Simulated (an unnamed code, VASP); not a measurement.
# Te2W (WTe2 monolayer) in two plane-wave programs, part 2 of 2

One calculation is typed for both programs; each brings its own data sets and cutoff. How far apart do they land?

VASP 6.6.1 and the unnamed code.

So far: The structure; VASP: band structure, PBE; the unnamed code: band structure, PBE.

## (4) Differences

Known differences besides the potentials themselves: the data sets hold 46 valence electrons in the unnamed code (default PAW (the set named soft_2) files) and 26 in VASP; the cutoff is 420 eV in the unnamed code and 340 eV in VASP. Total energies have different zeros and are not compared.

Both answers:

```tsv
quantity	unnamed code	VASP	difference
gap over the path points (eV)	1.076	1.073	+0.004
```

Forces (eV/Å; atoms numbered as in POSCAR):

```tsv
atom	unnamed code x, y, z	VASP x, y, z
W1	0.000, 0.000, 0.000	0.000, 0.000, 0.000
Te2	0.000, 0.000, 0.081	0.000, 0.000, 0.066
Te3	0.000, 0.000, -0.081	0.000, 0.000, -0.066
```

Levels at points of the path, from each program's valence-band top (eV; 4 filled, then empty):

```tsv
k (reciprocal lattice)	unnamed code	VASP
0.000 0.000 0.000	-1.82 -0.91 -0.91 -0.53 3.06 3.06 3.33	-1.82 -0.91 -0.91 -0.53 3.06 3.06 3.34
0.136 0.000 0.000	-1.61 -1.26 -0.96 -0.58 2.21 2.42 2.86	-1.61 -1.27 -0.96 -0.58 2.21 2.41 2.86
0.318 0.000 0.000	-2.10 -1.63 -1.12 -0.90 1.60 1.94 2.75	-2.10 -1.62 -1.12 -0.90 1.60 1.94 2.75
0.500 0.000 0.000	-2.46 -1.81 -0.98 -0.54 1.73 2.05 2.91	-2.46 -1.80 -0.98 -0.54 1.73 2.05 2.91
0.470 0.061 0.000	-2.54 -1.80 -1.29 -0.46 1.74 2.06 3.04	-2.54 -1.79 -1.29 -0.46 1.74 2.06 3.04
0.409 0.182 0.000	-2.94 -2.63 -1.80 -0.29 1.53 2.34 2.54	-2.94 -2.63 -1.79 -0.29 1.53 2.34 2.54
0.348 0.303 0.000	-3.20 -3.19 -1.89 -0.03 1.11 2.10 2.80	-3.19 -3.19 -1.87 -0.03 1.11 2.09 2.80
0.303 0.303 0.000	-3.21 -3.17 -1.86 -0.10 1.21 2.12 2.66	-3.20 -3.17 -1.84 -0.10 1.21 2.12 2.65
0.182 0.182 0.000	-2.79 -1.91 -1.15 -0.58 1.30 1.95 2.21	-2.79 -1.91 -1.14 -0.58 1.29 1.94 2.21
0.061 0.061 0.000	-1.70 -1.17 -0.87 -0.55 2.53 2.57 3.00	-1.70 -1.18 -0.87 -0.55 2.53 2.57 3.00
```

The forces differ by 6.9 meV/Å r.m.s., which is 22.0 % of the r.m.s. force of 0.03 eV/Å (both taken over all components). Among the levels compared at these points, filled levels agree within 13 meV and empty ones within 5 meV.

## (5) the unnamed code: single point, PBE

With cell and atoms fixed, the geometry can't cause a difference; cores, projectors, grids and the points listed under the comparison can. The cell compared in this pair holds 207.37 Å³, against 130.97 Å³ for the pair before.

The input, input.yaml:

```yaml
crystal:
  lattice:
    - [3.55, 0.0, 0.0]
    - [-1.775, 3.0743901834, 0.0]
    - [0.0, 0.0, 19.0]
  atoms:
    - { symbol: W, position: [0.3333333333, 0.6666666667, 0.5] }
    - { symbol: Te, position: [0.6666666667, 0.3333333333, 0.5953396663] }
    - { symbol: Te, position: [0.6666666667, 0.3333333333, 0.4046603337] }
hamiltonian:
  xc: pbe
  pseudopotentials: { kind: paw }
kpoints:
  mp_grid: { grid: [9, 9, 1] }
scf:
  occupations: { method: gaussian, width: 0.01 }
  n_extra_bands: 4
output:
  forces: true
  eigenvalues: true
```

Started as:

```bash
dft run input.yaml --threads 2 --pin off --max-ram 4608MiB --backend cpu --events-out ev --progress --plain --runs-dir out
```

Numbers of over 12 decimals in the logs are rounded to 6 here.

Output:

```text
[...]
Crystal: 3 atoms, lattice volume = 207.368 Å³
Basis set: ecut = 420 eV, 4005 PW (Γ), exchange–correlation on 48×48×256 points (8 copies of the dense FFT grid, shifted against one another)
Bands: 27, of which v1, the nominal top of the filled ones, is band 23 counted from 1 (22 counted from 0)
Symmetry: 12 space group operations
[...]
k-points: 12 of 81 (time reversal used)
[...]
max |Σ_I F_I| component: 7.40e-17 eV/Å
--- Band table (eV; the first three rows and the last of 12) ---
  k-point 0: bands = [... 19 lower, -0.1628, 0.7493, 0.7493, 1.1368, 4.7199, 4.7199, 4.9905, 4.9905]
  k-point 1: bands = [... 19 lower, -0.0183, 0.5021, 0.7393, 1.1111, 4.1332, 4.1971, 4.6562, 4.9178]
  k-point 2: bands = [... 19 lower, -0.0165, 0.3632, 0.3707, 0.8653, 3.3229, 3.9808, 4.0235, 5.2710]
  k-point 11: bands = [... 19 lower, -1.5427, -1.5352, -0.2352, 1.6585, 2.7350, 3.7384, 4.4994, 5.8939]
[key lines of the parts left out:]
SCF converged after 7 iterations
Free energy (F): -24344.932737 eV
Fermi energy:    2.196738 eV
```

The job ended after 5.1 s (2 threads of Arm Neoverse N1, shared host; peak memory 0.4 GiB; 9.7 s of CPU time).

## (6) VASP: single point, PBE

The same cell, functional, mesh and smearing now go to VASP, with its own data sets and cutoff.

The input, INCAR:

```
SYSTEM = Te2W
PREC = Accurate
ENCUT = 340
EDIFF = 1E-08
NELM = 100
ISMEAR = 0
SIGMA = 0.01
LREAL = .FALSE.
ALGO = Normal
GGA = PE
NBANDS = 19
LASPH = .TRUE.
LORBIT = 11
LWAVE = .TRUE.
LCHARG = .FALSE.
KPAR = 8
```

The input, POSCAR:

```
Te2W
1.0
    3.5500000000      0.0000000000      0.0000000000
   -1.7750000000      3.0743901834      0.0000000000
    0.0000000000      0.0000000000     19.0000000000
W Te
1 2
Direct
    0.3333333333      0.6666666667      0.5000000000
    0.6666666667      0.3333333333      0.5953396663
    0.6666666667      0.3333333333      0.4046603337
```

The input, KPOINTS:

```
Automatic mesh
0
Gamma
9 9 1
0 0 0
```

PAW data sets: W_sv_GW and Te_GW (PBE family, release 64).

Started as:

```bash
mpirun -np 8 vasp_std
```

Output:

```text
[banner, memory and clock lines left out]
running    8 mpi-ranks, on    1 nodes
[...]
[... a notice as in an earlier step ...]

 LDA part: xc-table for (Slater+PW92), standard interpolation
 POSCAR, INCAR and KPOINTS ok, starting setup
[...]
entering main loop
       N       E                     dE             d eps       ncg     rms          rms(c)
DAV:   1     0.183378763437E+03    0.18338E+03   -0.10492E+04   640   0.773E+02
DAV:   2    -0.101109614785E+02   -0.19349E+03   -0.19098E+03   752   0.239E+02
DAV:   3    -0.230699712276E+02   -0.12959E+02   -0.12870E+02   676   0.649E+01
DAV:   4    -0.233323345951E+02   -0.26236E+00   -0.26086E+00   701   0.961E+00
[...]
DAV:  26    -0.215110451685E+02   -0.12822E-06   -0.43223E-09   463   0.285E-04    0.402E-04
DAV:  27    -0.215110451994E+02   -0.30922E-07   -0.12079E-09   363   0.174E-04    0.870E-05
DAV:  28    -0.215110452051E+02   -0.56698E-08   -0.19546E-10   327   0.961E-05
   1 F= -.21511045E+02 E0= -.21511045E+02  d E =-.687194E-48
 writing wavefunctions
```

Parts of OUTCAR (step 6):

```text
  Total       -0.4341510     -0.4341510     -0.3770979      0.0000000      0.0000000      0.0000000
  in kB       -3.3543660     -3.3543660     -2.9135584      0.0000000      0.0000000      0.0000000
  external PRESSURE =      -3.2074301 kB  Pullay stress =       0.0000000 kB

 POSITION                                       TOTAL-FORCE (eV/Angst)
 -----------------------------------------------------------------------------------
     -0.00000      2.04959      9.50000        -0.000000      0.000000      0.000000
      1.77500      1.02480     11.31145         0.000000     -0.000000      0.065988
      1.77500      1.02480      7.68855         0.000000     -0.000000     -0.065988
 -----------------------------------------------------------------------------------
    total drift:                                0.000001     -0.000001     -0.000000

  FREE ENERGIE OF THE ION-ELECTRON SYSTEM (eV)
  ---------------------------------------------------
  free  energy   TOTEN  =       -21.5110452051 eV

  energy  without entropy=      -21.5110452051  energy(sigma->0) =      -21.51104521

[... 1 part as in an earlier step ...]

[... 2 further parts left out ...]
[key lines of the parts left out:]
E-fermi :   0.0740
```

## (7) Differences

Compared:

```tsv
quantity	unnamed code	VASP	difference
gap on the k mesh (eV)	1.076	1.073	+0.004
```

Forces (eV/Å; atoms numbered as in POSCAR):

```tsv
atom	unnamed code x, y, z	VASP x, y, z
W1	0.000, 0.000, 0.000	0.000, 0.000, 0.000
Te2	0.000, 0.000, 0.081	0.000, 0.000, 0.066
Te3	0.000, 0.000, -0.081	0.000, 0.000, -0.066
```

The forces differ by 7.0 meV/Å r.m.s., which is 22.4 % of the r.m.s. force of 0.03 eV/Å (both taken over all components). A gap on the mesh is an upper bound, since the band edges may lie between its points; neither run holds spin-orbit coupling, which can move the band edges of a compound of W.

## (8) What came out

```
difference in gap over the path points (band structure, PBE) : 0.0037 eV
r.m.s. force difference (band structure, PBE)                : 6.9 meV/Å
r.m.s. force difference (single point, PBE)                  : 7.0 meV/Å
```

The r.m.s. force difference is 7.0 meV/Å (single point, PBE), within the 12 meV/Å picked in this series as the mark of a large difference. Such differences can come from data sets, numerical settings and the points named under the comparisons, not from the functional's error against experiment.

[Lines on the potential files, build, host, timing and source positions are cut from VASP's logs without a mark.]

[Logs are printed without paths, hosts, clocks, repeated set-up lines and the standing remarks that a program may print on its own settings, such as how far it seeks lower states.]

[Hosts, paths, dates, database ids (printed as entryN), source tags and the programs' standing remarks are cut or masked in the printed files.]
